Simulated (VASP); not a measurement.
# Band gap of Bi2Te3 (Tellurobismuthite) at several levels of theory

How does the band gap of Bi2Te3 (Tellurobismuthite) depend on the functional? The starting structure is a measured crystal structure from the Crystallography Open Database. The atoms were first relaxed with LDA in that cell, in a run that isn't shown, and the relaxed structure is the one below. Meshes and data sets differ where the inputs say so.

Calculated with VASP 6.6.1; Kohn-Sham DFT with plane waves and PAW; LDA, PBE, r2SCAN, TB-mBJ, LDA + spin-orbit coupling, r2SCAN + spin-orbit coupling, TB-mBJ + spin-orbit coupling and HSE06.

## Step 1: Set-up

Symmetry: R-3m, No. 166, trigonal system. Conventional cell: a = 4.386 Å, b = 4.386 Å, c = 30.497 Å, α = 90.00°, β = 90.00°, γ = 120.00°. Nearest to Bi lie 6 Te at 3.06 to 3.24 Å. Nearest to Te lie 3 Bi at 3.06 Å. Nearest to Te lie 6 Bi at 3.24 Å. Farther neighbours and most contacts between anions are not listed.

Structure file:

```cif
data_structure
_symmetry_space_group_name_H-M 'P 1'
_symmetry_Int_Tables_number 1
_cell_length_a 4.3860
_cell_length_b 4.3860
_cell_length_c 10.4763
_cell_angle_alpha 90.000
_cell_angle_beta 102.083
_cell_angle_gamma 120.000
_cell_volume 169.36
loop_
_atom_site_label
_atom_site_type_symbol
_atom_site_fract_x
_atom_site_fract_y
_atom_site_fract_z
_atom_site_occupancy
Bi1 Bi 0.20121 0.60061 0.80182 1
Bi2 Bi 0.79879 0.39939 0.19818 1
Te3 Te 0.57813 0.78907 0.36720 1
Te4 Te 0.42187 0.21093 0.63280 1
Te5 Te 0.00000 0.00000 0.00000 1
```

## Step 2: Bands with LDA

LDA, the lowest rung, knows the local density alone.

Contents of INCAR:

```
SYSTEM = Bi2Te3
PREC = Accurate
ENCUT = 350
EDIFF = 1E-06
NELM = 100
ISMEAR = 0
SIGMA = 0.03
LREAL = .FALSE.
ALGO = Normal
GGA = CA
NBANDS = 39
LORBIT = 11
LWAVE = .FALSE.
LCHARG = .FALSE.
KPAR = 8
LASPH = .TRUE.
```

Contents of POSCAR:

```
Bi2Te3
1.0
   -4.3860000000      0.0000000000      0.0000000000
    2.1930000000     -3.7983874210      0.0000000000
    2.1930000000      1.2661291403     10.1656666667
Bi Te
2 3
Direct
    0.2012148129      0.6006074065      0.8018222194
    0.7987851871      0.3993925935      0.1981777806
    0.5781308414      0.7890654207      0.3671962620
    0.4218691586      0.2109345793      0.6328037380
    0.0000000000      0.0000000000      0.0000000000
```

Contents of KPOINTS:

```
Automatic mesh
0
Gamma
6 6 6
0 0 0
```

Contents of KPOINTS_OPT:

```
Line mode
8
Line-mode
Reciprocal
  0.00000000   0.00000000   0.00000000 GAMMA
  0.00000000  -0.50000000   0.00000000 L

  0.00000000  -0.50000000   0.00000000 L
 -0.35401678  -0.32299161   0.17700839 B1

 -0.32299161  -0.32299161  -0.17700839 B
  0.00000000   0.00000000  -0.50000000 Z

  0.00000000   0.00000000  -0.50000000 Z
  0.00000000   0.00000000   0.00000000 GAMMA

  0.00000000   0.00000000   0.00000000 GAMMA
 -0.33850420  -0.33850420   0.33850420 X

 -0.33850420  -0.32299161   0.00000000 Q
 -0.50000000   0.00000000   0.00000000 F

 -0.50000000   0.00000000   0.00000000 F
 -0.48448741   0.00000000  -0.17700839 P1

 -0.48448741   0.00000000  -0.17700839 P1
  0.00000000   0.00000000  -0.50000000 Z

  0.00000000  -0.50000000   0.00000000 L
  0.00000000  -0.48448741  -0.33850420 P
```

PAW data sets: Bi_d and Te (LDA family, release 64).

Launch:

```bash
$ mpirun -np 8 vasp_std
```

Output:

```text
[banner, memory and clock lines left out]
running    8 mpi-ranks, on    1 nodes
 distrk:  each k-point on    1 cores,    8 groups
 distr:  one band on    1 cores,    1 groups

 POSCAR found type information on POSCAR BiTe
 POSCAR found :  2 types and       5 ions
|                                                                             |
|           W    W    AA    RRRRR   N    N  II  N    N   GGGG   !!!           |
|           W    W   A  A   R    R  NN   N  II  NN   N  G    G  !!!           |
|           W    W  A    A  R    R  N N  N  II  N N  N  G       !!!           |
|           W WW W  AAAAAA  RRRRR   N  N N  II  N  N N  G  GGG   !            |
|           WW  WW  A    A  R   R   N   NN  II  N   NN  G    G                |
|           W    W  A    A  R    R  N    N  II  N    N   GGGG   !!!           |
|                                                                             |
|     For optimal performance we recommend to set                             |
|       NCORE = 2 up to number-of-cores-per-socket                            |
|     NCORE specifies how many cores store one orbital (NPAR=cpu/NCORE).      |
|     This setting can greatly improve the performance of VASP for DFT.       |
|     The default, NCORE=1 might be grossly inefficient on modern             |
|     multi-core architectures or massively parallel machines. Do your        |
|     Unfortunately you need to use the default for GW and RPA                |
|     calculations (for HF NCORE is supported but not extensively tested      |
|     yet).                                                                   |
|                                                                             |

 LDA part: xc-table for (Slater(with rela. corr.)+CA(PZ))
 , standard interpolation
 POSCAR, INCAR and KPOINTS ok, starting setup
 FFT: planning ... GRIDC
 FFT: planning ... GRID_SOFT
 FFT: planning ... GRID
 WAVECAR not read
 entering main loop
       N       E                     dE             d eps       ncg     rms          rms(c)
DAV:   1     0.375853268496E+03    0.37585E+03   -0.17112E+04  2496   0.900E+02
DAV:   2     0.177438782286E+02   -0.35811E+03   -0.33990E+03  2616   0.275E+02
DAV:   3    -0.203513384517E+02   -0.38095E+02   -0.37067E+02  3084   0.106E+02
DAV:   4    -0.218078782075E+02   -0.14565E+01   -0.14521E+01  2963   0.234E+01
DAV:   5    -0.218826239973E+02   -0.74746E-01   -0.74741E-01  3666   0.478E+00    0.755E+00
DAV:   6    -0.215890195581E+02    0.29360E+00   -0.25559E-01  3488   0.378E+00    0.531E+00
DAV:   7    -0.215804603058E+02    0.85593E-02   -0.15389E-01  3101   0.149E+00    0.122E+00
DAV:   8    -0.215780614345E+02    0.23989E-02   -0.22719E-02  2889   0.742E-01    0.455E-01
DAV:   9    -0.215775365743E+02    0.52486E-03   -0.24240E-03  3166   0.271E-01    0.277E-01
DAV:  10    -0.215775704605E+02   -0.33886E-04   -0.64060E-04  2929   0.996E-02    0.516E-02
DAV:  11    -0.215775676843E+02    0.27762E-05   -0.26776E-05  2838   0.315E-02    0.234E-02
DAV:  12    -0.215775697721E+02   -0.20878E-05   -0.12847E-05  3068   0.143E-02    0.130E-02
DAV:  13    -0.215775698319E+02   -0.59790E-07   -0.72017E-07  1802   0.462E-03
   1 F= -.21577570E+02 E0= -.21577570E+02  d E =-.187431E-08
 Start KPOINTS_OPT (optional k-point list driver)
k-point batch [1-32\72]
       N       E                     dE             ncg
DAV:   1     0.243541933956E+04   -0.17040E+05     2504
DAV:   2    -0.903479726387E+04   -0.11470E+05     2693
DAV:   3    -0.102893357027E+05   -0.12545E+04     3076
DAV:   4    -0.103379155615E+05   -0.48580E+02     2985
DAV:   5    -0.103403052017E+05   -0.23896E+01     3655
DAV:   6    -0.103403331221E+05   -0.27920E-01     3267
DAV:   7    -0.103403339762E+05   -0.85415E-03     3640
DAV:   8    -0.103403339867E+05   -0.10498E-04     2874
DAV:   9    -0.103403339872E+05   -0.47114E-06     1819
[...]
k-point batch [65-72\72]
       N       E                     dE             ncg
DAV:   1     0.229132927208E+05   -0.82692E+04      648
DAV:   2     0.200515829059E+05   -0.28617E+04      671
DAV:   3     0.197582733408E+05   -0.29331E+03      803
DAV:   4     0.197474928494E+05   -0.10780E+02      752
DAV:   5     0.197469695819E+05   -0.52327E+00      921
DAV:   6     0.197469610864E+05   -0.84955E-02      832
DAV:   7     0.197469608984E+05   -0.18796E-03      929
DAV:   8     0.197469608953E+05   -0.30807E-05      682
DAV:   9     0.197469608952E+05   -0.15147E-06      473
```

Elapsed: 16 s, on 8 MPI ranks of Intel Xeon 6975P-C (Granite Rapids), shared host; peak memory 2.5 GiB.

Lines that name or quote the potential files are left out of all logs, and their timing lines are given in words.

OUTCAR, selected parts (step 2):

```text
ion  position               nearest neighbor table
   1  0.201  0.601  0.802-   4 3.06   4 3.06   4 3.06   5 3.24   5 3.24   5 3.24
   2  0.799  0.399  0.198-   3 3.06   3 3.06   3 3.06   5 3.24   5 3.24   5 3.24
   3  0.578  0.789  0.367-   2 3.06   2 3.06   2 3.06
   4  0.422  0.211  0.633-   1 3.06   1 3.06   1 3.06
   5  0.000  0.000  0.000-   1 3.24   2 3.24   1 3.24   2 3.24   2 3.24   1 3.24

  LATTYP: Found a trigonal (rhomboedric) cell.
 ALAT       =    10.4763118882
 COS(alpha) =     0.9123624111

 Subroutine GETGRP returns: Found 12 space group operations
 (whereof 12 operations were pure point group operations)

The static configuration has the point symmetry D_3d.

 Found     32 irreducible k-points:

   k-points           NKPTS =     32   k-points in BZ     NKDIM =     32   number of bands    NBANDS=     39

   dimension x,y,z NGX =    28 NGY =   28 NGZ =   64
   dimension x,y,z NGXF=    56 NGYF=   56 NGZF=  128

   ENCUT  =  350.0 eV  25.72 Ry    5.07 a.u.   6.69  6.69 15.98*2*pi/ulx,y,z

   NELECT =      48.0000    total number of electrons

 k-points in reciprocal lattice and weights: Automatic mesh
   0.00000000  0.00000000  0.00000000       0.005
   0.16666667  0.00000000  0.00000000       0.028
   0.33333333  0.00000000  0.00000000       0.028
   0.50000000  0.00000000  0.00000000       0.014
   0.00000000  0.16666667  0.00000000       0.028
   0.16666667  0.16666667  0.00000000       0.056
   0.33333333  0.16666667  0.00000000       0.056
   0.00000000  0.33333333  0.00000000       0.028
   0.16666667  0.33333333  0.00000000       0.056
[...]
0.16666667  0.16666667  0.33333333       0.028
   0.00000000  0.00000000  0.50000000       0.005

 average (electrostatic) potential at core
       1-105.2878       2-105.2878       3 -89.0952       4 -89.0952       5 -88.9140

 E-fermi :   6.0900

 k-point     1 :       0.0000    0.0000    0.0000
  band No.  band energies     occupation
    ...
     20       4.3109      2.00000
     21       4.3109      2.00000
     22       5.1312      2.00000
     23       5.1312      2.00000
     24       5.9890      2.00000
     25       6.1910      0.00000
     26       6.6545      0.00000
     27       6.6545      0.00000
     28       7.8713      0.00000
     29       8.0903      0.00000
    ...

 k-point     2 :       0.1667    0.0000    0.0000
  band No.  band energies     occupation
    ...
     20       4.2962      2.00000
     21       4.4516      2.00000
     22       4.8859      2.00000
     23       5.0174      2.00000
     24       5.5223      2.00000
     25       7.0361      0.00000
     26       7.2595      0.00000
     27       7.3263      0.00000
     28       8.0887      0.00000
     29       8.2591      0.00000
    ...

 k-point     3 :       0.3333    0.0000    0.0000
  band No.  band energies     occupation
    ...
     20       3.7892      2.00000
     21       3.8087      2.00000
     22       4.3758      2.00000
     23       4.4230      2.00000
     24       4.6520      2.00000
     25       7.4974      0.00000
     26       7.9375      0.00000
     27       8.4436      0.00000
     28       8.5485      0.00000
     29       8.6334      0.00000
    ...

  Total       -1.4808515     -1.4808515     -1.5960897      0.0000000      0.0000000     -0.0000000
  in kB      -14.0093617    -14.0093617    -15.0995539      0.0000000      0.0000000     -0.0000000
  external PRESSURE =     -14.3727591 kB  Pullay stress =       0.0000000 kB

  energy-cutoff  :      350.00
  volume of cell :      169.36
      direct lattice vectors                 reciprocal lattice vectors
    -4.386000000  0.000000000  0.000000000    -0.227998176 -0.131634808  0.065580221
     2.193000000 -3.798387421  0.000000000     0.000000000 -0.263269617  0.032790111
     2.193000000  1.266129140 10.165666667     0.000000000  0.000000000  0.098370332

 POSITION                                       TOTAL-FORCE (eV/Angst)
 -----------------------------------------------------------------------------------
      2.19300     -1.26613      8.15106        -0.000000     -0.000000      0.001686
     -2.19300     -1.26613      2.01461         0.000000      0.000000     -0.001686
     -0.00000     -2.53226      3.73279        -0.000000     -0.000000      0.002314
      0.00000      0.00000      6.43287         0.000000      0.000000     -0.002314
      0.00000      0.00000      0.00000        -0.000000     -0.000000      0.000000
 -----------------------------------------------------------------------------------
    total drift:                               -0.000000     -0.000000     -0.000000

  FREE ENERGIE OF THE ION-ELECTRON SYSTEM (eV)
  ---------------------------------------------------
  free  energy   TOTEN  =       -21.5775698319 eV

  energy  without entropy=      -21.5775698300  energy(sigma->0) =      -21.57756983

 total charge
# of ion       s       p       d       tot
------------------------------------------
    1        1.599   1.156   9.942  12.697
    2        1.599   1.156   9.942  12.697
    3        1.412   1.915   0.026   3.353
    4        1.412   1.915   0.026   3.353
    5        1.393   1.977   0.025   3.395
--------------------------------------------------
tot          7.416   8.118  19.961  35.495

[... 3 further parts left out ...]
```

Spin-orbit coupling is off here; with elements this heavy it can split and shift levels by tenths of an eV, and by up to about 1 eV where a band edge is a 6p state.

LDA gives a direct gap of 0.202 eV.

## Step 3: Bands with PBE

PBE, the usual starting point, adds the gradient of the density.

INCAR: that of step 2 with these lines changed.

```diff
@@ -9,3 +9,3 @@
 ALGO = Normal
-GGA = CA
+GGA = PE
 NBANDS = 39
```

POSCAR is that of step 2.

KPOINTS is that of step 2.

KPOINTS_OPT is that of step 2.

PAW data sets: Bi_d and Te (PBE family, release 64).

Launch:

```bash
$ mpirun -np 8 vasp_std
```

Output:

```text
[banner, memory and clock lines left out]
running    8 mpi-ranks, on    1 nodes
[...]
[... a notice as in an earlier step ...]

 LDA part: xc-table for (Slater+PW92), standard interpolation
 POSCAR, INCAR and KPOINTS ok, starting setup
[...]
entering main loop
       N       E                     dE             d eps       ncg     rms          rms(c)
DAV:   1     0.376505890655E+03    0.37651E+03   -0.17155E+04  2496   0.902E+02
DAV:   2     0.205831917014E+02   -0.35592E+03   -0.33769E+03  2609   0.275E+02
DAV:   3    -0.171158169745E+02   -0.37699E+02   -0.36688E+02  3099   0.106E+02
DAV:   4    -0.185227554354E+02   -0.14069E+01   -0.14028E+01  2963   0.230E+01
[...]
DAV:  12    -0.183253521358E+02   -0.64414E-05   -0.13197E-05  2653   0.145E-02    0.132E-02
DAV:  13    -0.183253536127E+02   -0.14769E-05   -0.26943E-06  2613   0.748E-03    0.216E-03
DAV:  14    -0.183253535883E+02    0.24378E-07   -0.24550E-07  1789   0.263E-03
   1 F= -.18325354E+02 E0= -.18325354E+02  d E =-.166483E-12
 Start KPOINTS_OPT (optional k-point list driver)
k-point batch [1-32\72]
       N       E                     dE             ncg
DAV:   1     0.261146003931E+04   -0.16864E+05     2504
DAV:   2    -0.878969658379E+04   -0.11401E+05     2685
DAV:   3    -0.100331534715E+05   -0.12435E+04     3084
DAV:   4    -0.100803646006E+05   -0.47211E+02     2970
DAV:   5    -0.100827277041E+05   -0.23631E+01     3670
DAV:   6    -0.100827551647E+05   -0.27461E-01     3261
DAV:   7    -0.100827560713E+05   -0.90654E-03     3686
DAV:   8    -0.100827560812E+05   -0.99469E-05     2841
DAV:   9    -0.100827560817E+05   -0.49884E-06     1806
[...]
k-point batch [65-72\72]
       N       E                     dE             ncg
DAV:   1     0.229580383021E+05   -0.82244E+04      648
DAV:   2     0.201124570403E+05   -0.28456E+04      671
DAV:   3     0.198223758528E+05   -0.29008E+03      803
DAV:   4     0.198119359077E+05   -0.10440E+02      752
DAV:   5     0.198114352966E+05   -0.50061E+00      914
DAV:   6     0.198114271329E+05   -0.81637E-02      818
DAV:   7     0.198114269520E+05   -0.18088E-03      915
DAV:   8     0.198114269490E+05   -0.29731E-05      667
DAV:   9     0.198114269488E+05   -0.15123E-06      459
```

The job ended after 18 s (8 MPI ranks; peak memory 2.7 GiB).

OUTCAR, selected parts (step 3):

```text
  Total        2.2064270      2.2064270      2.3341503      0.0000000     -0.0000000      0.0000000
  in kB       20.8735540     20.8735540     22.0818598      0.0000000     -0.0000000      0.0000000
  external PRESSURE =      21.2763226 kB  Pullay stress =       0.0000000 kB

 POSITION                                       TOTAL-FORCE (eV/Angst)
 -----------------------------------------------------------------------------------
      2.19300     -1.26613      8.15106        -0.000000     -0.000000      0.034321
     -2.19300     -1.26613      2.01461        -0.000000      0.000000     -0.034321
     -0.00000     -2.53226      3.73279        -0.000000     -0.000000      0.148045
      0.00000      0.00000      6.43287         0.000000      0.000000     -0.148045
      0.00000      0.00000      0.00000        -0.000000      0.000000      0.000000
 -----------------------------------------------------------------------------------
    total drift:                               -0.000000     -0.000000     -0.000000

  FREE ENERGIE OF THE ION-ELECTRON SYSTEM (eV)
  ---------------------------------------------------
  free  energy   TOTEN  =       -18.3253535883 eV

  energy  without entropy=      -18.3253535883  energy(sigma->0) =      -18.32535359

[... 2 parts as in an earlier step ...]

[... 1 further part left out ...]
[key lines of the parts left out:]
E-fermi :   6.3361
```

PBE gives a direct gap of 0.288 eV. The least gap is +0.086 eV from that of LDA.

## Step 4: Bands with r2SCAN

r2SCAN adds the kinetic-energy density, costs more than a GGA and is run with LASPH.

INCAR: that of step 3 with these lines changed.

```diff
@@ -9,3 +9,4 @@
 ALGO = Normal
-GGA = PE
+METAGGA = R2SCAN
+LASPH = .TRUE.
 NBANDS = 39
@@ -15,2 +16 @@
 KPAR = 8
-LASPH = .TRUE.
```

POSCAR is that of step 3.

KPOINTS is that of step 3.

KPOINTS_OPT is that of step 3.

Launch:

```bash
$ mpirun -np 8 vasp_std
```

Output:

```text
[banner, memory and clock lines left out]
running    8 mpi-ranks, on    1 nodes
[...]
[... a notice as in an earlier step ...]

|                                                                             |
|               ----> ADVICE to this user running VASP <----                  |
|                                                                             |
|     You enforced a specific xc type in the INCAR file but a different       |
|     [... a line on the potential file left out ...]
|     I HOPE YOU KNOW WHAT YOU ARE DOING!                                     |
|                                                                             |

 LDA part: xc-table for (None), standard interpolation
 POSCAR, INCAR and KPOINTS ok, starting setup
[...]
entering main loop
       N       E                     dE             d eps       ncg     rms          rms(c)
DAV:   1     0.203201416489E+03    0.20320E+03   -0.17599E+04  2496   0.926E+02
DAV:   2    -0.164162299819E+03   -0.36736E+03   -0.34862E+03  2617   0.283E+02
[...]
1 F= -.19452326E+03 E0= -.19452326E+03  d E =-.732793E-29
 Start KPOINTS_OPT (optional k-point list driver)
k-point batch [1-32\72]
       N       E                     dE             ncg
DAV:   1     0.222673304727E+04   -0.17249E+05     2504
DAV:   2    -0.960797742086E+04   -0.11835E+05     2685
DAV:   3    -0.108997331224E+05   -0.12918E+04     3055
DAV:   4    -0.109488150779E+05   -0.49082E+02     2971
DAV:   5    -0.109513744427E+05   -0.25594E+01     3684
DAV:   6    -0.109514053525E+05   -0.30910E-01     3257
DAV:   7    -0.109514064156E+05   -0.10631E-02     3704
DAV:   8    -0.109514064289E+05   -0.13347E-04     2927
DAV:   9    -0.109514064294E+05   -0.46881E-06     1855
[...]
k-point batch [65-72\72]
       N       E                     dE             ncg
DAV:   1     0.228566068562E+05   -0.83259E+04      648
DAV:   2     0.199038938307E+05   -0.29527E+04      671
DAV:   3     0.196030050147E+05   -0.30089E+03      803
DAV:   4     0.195921181662E+05   -0.10887E+02      752
DAV:   5     0.195915505761E+05   -0.56759E+00      938
DAV:   6     0.195915430934E+05   -0.74827E-02      802
DAV:   7     0.195915428643E+05   -0.22906E-03      940
DAV:   8     0.195915428609E+05   -0.33636E-05      689
DAV:   9     0.195915428608E+05   -0.16058E-06      452
```

Elapsed: 53 s, on 8 MPI ranks; peak memory 2.8 GiB; 6.9 min of CPU time.

OUTCAR, selected parts (step 4):

```text
  Total        1.5229251      1.5229251      1.8537007      0.0000000     -0.0000000      0.0000000
  in kB       14.4073919     14.4073919     17.5366426      0.0000000     -0.0000000      0.0000000
  external PRESSURE =      15.4504755 kB  Pullay stress =       0.0000000 kB

 POSITION                                       TOTAL-FORCE (eV/Angst)
 -----------------------------------------------------------------------------------
      2.19300     -1.26613      8.15106        -0.000000      0.000000     -0.059967
     -2.19300     -1.26613      2.01461         0.000000     -0.000000      0.059967
     -0.00000     -2.53226      3.73279        -0.000000      0.000000     -0.078705
      0.00000      0.00000      6.43287         0.000000     -0.000000      0.078705
      0.00000      0.00000      0.00000         0.000000      0.000000     -0.000000
 -----------------------------------------------------------------------------------
    total drift:                               -0.000000     -0.000000     -0.000000

  FREE ENERGIE OF THE ION-ELECTRON SYSTEM (eV)
  ---------------------------------------------------
  free  energy   TOTEN  =      -194.5232608408 eV

  energy  without entropy=     -194.5232608408  energy(sigma->0) =     -194.52326084

[... 2 parts as in an earlier step ...]

[... 1 further part left out ...]
[key lines of the parts left out:]
E-fermi :   6.3109
```

r2SCAN gives a direct gap of 0.520 eV. The least gap is +0.318 eV from that of LDA.

(Continued in part 2 of 3.)

[Lines on the potential files, build, host, timing and source positions are cut from VASP's logs without a mark.]

[Logs are printed without paths, hosts, clocks, repeated set-up lines and the standing remarks that a program may print on its own settings, such as how far it seeks lower states.]

[Hosts, paths, dates, database ids (printed as entryN), source tags and the programs' standing remarks are cut or masked in the printed files.]
